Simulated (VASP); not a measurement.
# CaMn2As2 (P-3m1) in VASP: single point with PBEsol

Aim: the single point of CaMn2As2 with PBEsol.

All numbers are computed with VASP 6.6.1; they aren't measurements. Logs are shortened: lines on timing, memory, paths and dates and some standing lists are left out, and cuts for length are marked.

**1. The crystal as given**

The structure is trigonal, space group P-3m1 (No. 164). The conventional cell has a = 4.046 Å, b = 4.046 Å, c = 6.852 Å, α = 90.00°, β = 90.00°, γ = 120.00°. Ca (site symmetry -3m) is surrounded by 6 As at 2.96 Å. Mn (site symmetry 3m) is surrounded by 4 As at 2.38 to 2.48 Å. Around As (site symmetry 3m) lie 4 Mn at 2.38 to 2.48 Å.

The cell was built by a generator and isn't the measured one.

**2. Single point, PBEsol, collinear spin, typed start**

File INCAR:

```
SYSTEM = CaMn2As2
PREC = Accurate
ENCUT = 520
EDIFF = 1E-6
ISMEAR = 0
SIGMA = 0.1
LREAL = .FALSE.
LASPH = .TRUE.
NELM = 150
ALGO = Normal
ISIF = 2
LWAVE = .FALSE.
LCHARG = .TRUE.
ISPIN = 2
MAGMOM = 0 4.17 -4.17 0 0
LORBIT = 11
LMAXMIX = 4
GGA = PS
LELF = .TRUE.
LVHAR = .TRUE.
NBANDS = 35
```

File KPOINTS:

```
regular mesh
0
G
  6 6 4
  0 0 0
```

File POSCAR:

```
CaMn2As2
1.0
    4.0462620415      0.0000000000      0.0000000000
   -2.0231310207      3.5041657183      0.0000000000
    0.0000000000      0.0000000000      6.8522589303
Ca Mn As
1 2 2
Direct
    0.0000000000      0.0000000000      0.0000031732
    0.3333333333      0.6666666667      0.6125695103
    0.6666666667      0.3333333333      0.3874284014
    0.3333333333      0.6666666667      0.2650048458
    0.6666666667      0.3333333333      0.7349940693
```

Potentials or basis: VASP PAW PBE potentials, release 64 (Ca_sv, Mn_pv, As).

Run with:

```console
cat potpaw_PBE.64/Ca_sv/POTCAR potpaw_PBE.64/Mn_pv/POTCAR potpaw_PBE.64/As/POTCAR > POTCAR
mpirun -np 1 vasp_std > vasp.out
```

OUTCAR:

```text
SYSTEM = CaMn2As2
   PREC = Accurate
   ENCUT = 520
   EDIFF = 1E-6
   ISMEAR = 0
   LREAL = .FALSE.
   LASPH = .TRUE.
   NELM = 150
   ISIF = 2
   ISPIN = 2
   LORBIT = 11
   GGA = PS

 ion  position               nearest neighbor table
   1  0.000  0.000  0.000-   4 2.96   4 2.96   4 2.96   5 2.96   5 2.96   5 2.96
   2  0.333  0.667  0.613-   4 2.38   5 2.48   5 2.48   5 2.48   3 2.80   3 2.80   3 2.80
   3  0.667  0.333  0.387-   5 2.38   4 2.48   4 2.48   4 2.48   2 2.80   2 2.80   2 2.80
   4  0.333  0.667  0.265-   2 2.38   3 2.48   3 2.48   3 2.48   1 2.96   1 2.96   1 2.96
   5  0.667  0.333  0.735-   3 2.38   2 2.48   2 2.48   2 2.48   1 2.96   1 2.96   1 2.96

  LATTYP: Found a hexagonal cell.
 ALAT       =     4.0462620415
 C/A-ratio  =     1.6934787861

  Lattice vectors:

 A1 = (   4.0462620415,   0.0000000000,   0.0000000000)
 A2 = (  -2.0231310207,   3.5041657183,   0.0000000000)
 A3 = (   0.0000000000,   0.0000000000,   6.8522589303)

Analysis of symmetry for initial positions (statically):
=====================================================================
 Subroutine PRICEL returns:
 Original cell was already a primitive cell.

 Routine SETGRP: Setting up the symmetry group for a
 hexagonal supercell.

 Subroutine GETGRP returns: Found 12 space group operations
 (whereof 12 operations were pure point group operations)
 out of a pool of 24 trial point group operations.

The static configuration has the point symmetry D_3d.

Analysis of symmetry for dynamics (positions and initial velocities):
=====================================================================
 Subroutine PRICEL returns:
 Original cell was already a primitive cell.

 Routine SETGRP: Setting up the symmetry group for a
 hexagonal supercell.

 Subroutine GETGRP returns: Found 12 space group operations
 (whereof 12 operations were pure point group operations)
 out of a pool of 24 trial point group operations.

The dynamic configuration has the point symmetry D_3d.

Analysis of structural, dynamic, and magnetic symmetry:
=====================================================================
 Subroutine PRICEL returns:
 Original cell was already a primitive cell.

 Routine SETGRP: Setting up the symmetry group for a
 hexagonal supercell.

 Subroutine GETGRP returns: Found 12 space group operations
 (whereof 12 operations were pure point group operations)
 out of a pool of 24 trial point group operations.

The overall configuration has the point symmetry D_3d.

 Subroutine INISYM returns: Found 12 space group operations
 (whereof 12 operations are pure point group operations),
[... 135 lines left out ...]
  volume of cell :       97.16
 maximum number of plane-waves:      2642
   NGX = 15   NGY = 15   NGZ = 25

 number of electron      46.0000000 magnetization      -0.0000000

 number of electron      46.0000029 magnetization       0.0000000

 Free energy of the ion-electron system (eV)
  ---------------------------------------------------
  ext. energy  EPLUGINS =         0.00000000
  ---------------------------------------------------
  free energy    TOTEN  =       -34.35055405 eV

  energy without entropy =      -34.34350600  energy(sigma->0) =      -34.34703002

 E-fermi :   5.4856     XC(G=0): -10.5332

 val. band max:        5.4399492055   @ k =   0.3333   0.0000   0.0000
 cond. band min:       5.5300786094   @ k =   0.0000   0.0000   0.5000
 fundamental gap:      0.0901294040
 Fermi energy:         5.4855747976

 spin component 1

 k-point     1 :       0.0000    0.0000    0.0000
  band No.  band energies     occupation
      1     -44.2840      1.00000
      2     -44.2840      1.00000
      3     -44.0267      1.00000
      4     -40.7716      1.00000
      5     -40.7272      1.00000
      6     -40.7272      1.00000
[... 901 lines left out ...]
     34      11.3902      0.00000
     35      11.4815      0.00000
 Fermi energy:         5.4855747976

 spin component 2

 k-point     1 :       0.0000    0.0000    0.0000
  band No.  band energies     occupation
      1     -44.2845      1.00000
      2     -44.2845      1.00000
      3     -44.0273      1.00000
      4     -40.7711      1.00000
      5     -40.7266      1.00000
      6     -40.7266      1.00000
[... 901 lines left out ...]
     34      11.3896      0.00000
     35      11.4812      0.00000

------------------------ aborting loop because EDIFF is reached ----------------------------------------

  FORCE on cell =-STRESS in cart. coord.  units (eV):
  Direction    XX          YY          ZZ          XY          YZ          ZX
  --------------------------------------------------------------------------------------
  -------------------------------------------------------------------------------------
  Total        0.2757297      0.2757297      0.1505912      0.0000000      0.0000000      0.0000000
  in kB        4.5469656      4.5469656      2.4833490      0.0000000      0.0000000      0.0000000
  external PRESSURE =       3.8590934 kB  Pullay stress =       0.0000000 kB

 VOLUME and BASIS-vectors are now :
 -----------------------------------------------------------------------------
  energy-cutoff  :      520.00
  volume of cell :       97.16
      direct lattice vectors                 reciprocal lattice vectors
     4.046262042  0.000000000  0.000000000     0.247141680  0.142687316  0.000000000
    -2.023131021  3.504165718  0.000000000     0.000000000  0.285374631  0.000000000
     0.000000000  0.000000000  6.852258930     0.000000000  0.000000000  0.145937276

 POSITION                                       TOTAL-FORCE (eV/Angst)
 -----------------------------------------------------------------------------------
      0.00000      0.00000      0.00002        -0.000000      0.000000      0.000000
     -0.00000      2.33611      4.19748        -0.000000     -0.000000     -0.018222
      2.02313      1.16806      2.65476         0.000000      0.000000      0.018222
     -0.00000      2.33611      1.81588         0.000000      0.000000      0.025689
      2.02313      1.16806      5.03637        -0.000000      0.000000     -0.025689
 -----------------------------------------------------------------------------------
    total drift:                               -0.000000     -0.000000     -0.002447

  FREE ENERGIE OF THE ION-ELECTRON SYSTEM (eV)
  ---------------------------------------------------
  free  energy   TOTEN  =       -34.3505540517 eV

  energy  without entropy=      -34.3435059961  energy(sigma->0) =      -34.34703002

 total charge

# of ion       s       p       d       tot
------------------------------------------
    1        2.036   5.851   0.289   8.176
    2        0.300   6.275   5.050  11.625
    3        0.300   6.275   5.050  11.625
    4        1.202   1.657   0.043   2.901
    5        1.202   1.657   0.043   2.901
--------------------------------------------------
tot          5.040  21.713  10.474  37.228

 magnetization (x)

# of ion       s       p       d       tot
------------------------------------------
    1        0.000   0.000   0.000   0.000
    2        0.039   0.053   3.242   3.335
    3       -0.039  -0.053  -3.242  -3.335
    4       -0.001   0.020  -0.009   0.011
    5        0.001  -0.020   0.009  -0.011
--------------------------------------------------
tot          0.000   0.000   0.000   0.000
```

OSZICAR:

```text
N       E                     dE             d eps       ncg     rms          rms(c)
DAV:   1     0.465706130221E+03    0.46571E+03   -0.24144E+04  3456   0.138E+03
DAV:   2    -0.909973609094E+01   -0.47481E+03   -0.45502E+03  3387   0.403E+02
DAV:   3    -0.368758403610E+02   -0.27776E+02   -0.26894E+02  4045   0.104E+02
DAV:   4    -0.380669362031E+02   -0.11911E+01   -0.11799E+01  5325   0.173E+01
DAV:   5    -0.380950882703E+02   -0.28152E-01   -0.28070E-01  4290   0.232E+00    0.200E+01
DAV:   6    -0.405964989617E+02   -0.25014E+01   -0.56107E+01  4180   0.584E+01    0.305E+01
DAV:   7    -0.340921251446E+02    0.65044E+01   -0.31312E+01  4146   0.474E+01    0.753E+00
DAV:   8    -0.343877138255E+02   -0.29559E+00   -0.24357E+00  3803   0.779E+00    0.405E+00
DAV:   9    -0.343428331143E+02    0.44881E-01   -0.66549E-01  4337   0.634E+00    0.173E+00
DAV:  10    -0.343501137174E+02   -0.72806E-02   -0.10977E-01  4243   0.170E+00    0.107E+00
DAV:  11    -0.343494659231E+02    0.64779E-03   -0.24037E-02  3970   0.125E+00    0.408E-01
DAV:  12    -0.343504755632E+02   -0.10096E-02   -0.52795E-03  4146   0.395E-01    0.102E-01
DAV:  13    -0.343505426400E+02   -0.67077E-04   -0.29788E-04  4210   0.954E-02    0.472E-02
DAV:  14    -0.343505502426E+02   -0.76026E-05   -0.30945E-05  4326   0.412E-02    0.224E-02
DAV:  15    -0.343505532503E+02   -0.30077E-05   -0.10965E-05  4118   0.245E-02    0.111E-02
DAV:  16    -0.343505540517E+02   -0.80139E-06   -0.23611E-06  3091   0.111E-02
   1 F= -.34350554E+02 E0= -.34347030E+02  d E =-.704806E-02  mag=     0.0000
```

Wall time 3.3 min (1 thread of Intel Xeon Platinum 8259CL at 2.50GHz (Skylake/Cascade Lake), shared host); peak memory 0.33 GiB.

Results:

| Quantity | Value |
| --- | --- |
| Free energy | -34.3506 eV |
| Pressure | 0.4 GPa |
| Largest force | 0.026 eV/Å |
| Band gap on the k mesh | none (metal or under the smearing width) |
| Net moment | 0.00 μB per cell |
| Site moments | Ca +0.00; Mn +3.33, -3.33; As +0.01, -0.01 μB |
| Valence electrons inside the program's atomic spheres | Ca 8.18; Mn 11.62; As 2.90 |

Forces on the atoms (eV/Å):
```
Ca   0.000  0.000  0.000
Mn   0.000  0.000 -0.018
Mn   0.000  0.000  0.018
As   0.000  0.000  0.026
As   0.000  0.000 -0.026
```

Levels at points of the mesh, in eV from the Fermi level:
Spin up:
```tsv
k point	band 19	band 20	band 21	band 22	band 23	band 24	band 25	band 26	band 27	band 28
(0.00, 0.00, 0.00)	-1.82	-1.82	-0.52	0.25	0.25	1.04	1.04	2.02	2.13	2.76
(0.50, 0.00, 0.00)	-2.26	-2.17	-1.99	-1.35	-1.18	-0.05	0.80	0.95	0.97	1.78
(0.00, 0.00, 0.50)	-1.66	-1.66	-1.09	0.04	0.04	1.08	1.08	1.19	2.33	2.33
(0.50, 0.00, 0.50)	-2.19	-2.12	-2.03	-1.19	-1.10	0.44	0.60	0.91	1.28	2.13
```
Spin down:
| k point | band 19 | band 20 | band 21 | band 22 | band 23 | band 24 | band 25 | band 26 | band 27 | band 28 |
| --- | --- | --- | --- | --- | --- | --- | --- | --- | --- | --- |
| (0.00, 0.00, 0.00) | -1.82 | -1.82 | -0.52 | 0.25 | 0.25 | 1.04 | 1.04 | 2.02 | 2.13 | 2.76 |
| (0.50, 0.00, 0.00) | -2.26 | -2.17 | -1.99 | -1.35 | -1.18 | -0.05 | 0.80 | 0.95 | 0.97 | 1.78 |
| (0.00, 0.00, 0.50) | -1.66 | -1.66 | -1.09 | 0.04 | 0.04 | 1.08 | 1.08 | 1.19 | 2.34 | 2.34 |
| (0.50, 0.00, 0.50) | -2.19 | -2.12 | -2.03 | -1.19 | -1.10 | 0.44 | 0.60 | 0.91 | 1.28 | 2.13 |

Caveat: the PAW data sets were made with another functional, which shifts forces and pressure a little.
